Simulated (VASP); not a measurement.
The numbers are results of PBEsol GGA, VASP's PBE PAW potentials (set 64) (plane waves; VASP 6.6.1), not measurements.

VASP ran on this input.

### POSCAR
```
WO3
1
    5.3357223907     0.0000000000    -0.0000000000
    0.0000000000     5.3357223907     0.0000000000
    0.0000000000     0.0000000000     3.9181597968
W O
2 6
Direct
  0.5000000000   0.0000000000   0.9400120916
  0.0000000000   0.5000000000   0.0599879084
  0.5000000000   0.0000000000   0.4878820524
  0.0000000000   0.5000000000   0.5121179476
  0.2500000000   0.2500000000   0.0000000000
  0.2500000000   0.7500000000   1.0000000000
  0.7500000000   0.7500000000   0.0000000000
  0.7500000000   0.2500000000   0.0000000000
```

**INCAR**
```
! general
SYSTEM   =  WO3
PREC     =  Accurate
ENCUT    =  520
LREAL    =  .False.
LASPH    =  .True.
NBANDS   =  114

! electronic loop
EDIFF    =  1E-7
NELM     =  100
ALGO     =  Normal
LMAXMIX  =  6

! smearing
ISMEAR   =  0
SIGMA    =  0.01

! functional
GGA      =  PS

! output
LWAVE    =  .False.
LCHARG   =  .False.
NEDOS    =  1001

! other
LOPTICS  =  .True.
CSHIFT   =  0.1
```

KPOINTS:
```
Automatic mesh
0
Gamma
10 10 13
0 0 0
```

POTCAR, in this order: W_sv O (PBE.64 set). Program: vasp_std.

Output

**OSZICAR**
```
       N       E                     dE             d eps       ncg     rms          rms(c)
DAV:   1     0.653275723727E+03    0.65328E+03   -0.25788E+04 33596   0.580E+02
DAV:   2    -0.431194583306E+02   -0.69640E+03   -0.65257E+03 36060   0.219E+02
DAV:   3    -0.924717791413E+02   -0.49352E+02   -0.48333E+02 38998   0.612E+01
DAV:   4    -0.929536585426E+02   -0.48188E+00   -0.48161E+00 38248   0.568E+00
DAV:   5    -0.929566268543E+02   -0.29683E-02   -0.29681E-02 39080   0.422E-01    0.731E+01
DAV:   6    -0.771137314132E+02    0.15843E+02   -0.74144E+00 37260   0.204E+01    0.162E+01
DAV:   7    -0.764511275711E+02    0.66260E+00   -0.23592E+00 36834   0.661E+00    0.186E+01
DAV:   8    -0.761977986014E+02    0.25333E+00   -0.22491E-01 38000   0.356E+00    0.458E+00
DAV:   9    -0.761055488469E+02    0.92250E-01   -0.38734E-02 37084   0.124E+00    0.136E+00
DAV:  10    -0.761009138066E+02    0.46350E-02   -0.78546E-03 38520   0.323E-01    0.267E-01
DAV:  11    -0.761009216814E+02   -0.78748E-05   -0.14954E-03 36502   0.151E-01    0.120E-01
DAV:  12    -0.761010873752E+02   -0.16569E-03   -0.13224E-04 38590   0.460E-02    0.322E-02
DAV:  13    -0.761011857455E+02   -0.98370E-04   -0.38485E-05 36642   0.176E-02    0.388E-02
DAV:  14    -0.761011971124E+02   -0.11367E-04   -0.40248E-06 39176   0.873E-03    0.142E-02
DAV:  15    -0.761011986623E+02   -0.15499E-05   -0.94143E-07 36480   0.378E-03    0.218E-03
DAV:  16    -0.761011987363E+02   -0.73922E-07   -0.45660E-08 35976   0.711E-04
   1 F= -.76101199E+02 E0= -.76101199E+02  d E =-.621553E-61
 imaginary and real dielectric function
```

File OUTCAR:
```
------------------------ aborting loop because EDIFF is reached ----------------------------------------
  FORCE on cell =-STRESS in cart. coord.  units (eV):
  Direction    XX          YY          ZZ          XY          YZ          ZX
  --------------------------------------------------------------------------------------
  Total        0.0024988      0.0024988     -0.1232829      0.0000000      0.0000000     -0.0000000
  in kB        0.0358893      0.0358893     -1.7706998      0.0000000      0.0000000     -0.0000000
  external PRESSURE =      -0.5663071 kB  Pullay stress =       0.0000000 kB
  volume of cell :      111.55
      direct lattice vectors                 reciprocal lattice vectors
     5.335722391  0.000000000  0.000000000     0.187416047  0.000000000  0.000000000
     0.000000000  5.335722391  0.000000000     0.000000000  0.187416047  0.000000000
     0.000000000  0.000000000  3.918159797     0.000000000  0.000000000  0.255221852
  FREE ENERGIE OF THE ION-ELECTRON SYSTEM (eV)
  ---------------------------------------------------
  free  energy   TOTEN  =       -76.1011987363 eV

  energy  without entropy=      -76.1011987363  energy(sigma->0) =      -76.10119874

 plasma frequency squared (from intraband transitions) (eV^2)
  --------------------------------------------------------------------------------------
       0.000       0.000       0.000
       0.000       0.000       0.000
      -0.000       0.000       0.000

 plasma frequency squared (from interband transitions, int dw w eps(2)(w)) (eV^2)
  --------------------------------------------------------------------------------------
     612.488       0.000       0.000       0.000       0.000       0.000
       0.000      -0.000     612.488       0.000      -0.000      -0.000
       0.000      -0.000      -0.000       0.000     612.222       0.000
```
(Selected blocks of OUTCAR.)

The dielectric response may not be converged in the k-mesh; for small gaps it tends to come out too large.

The structure comes from a computed database's WO3 entry (P4/nmm); how it stands against other phases isn't given here. It was relaxed first.
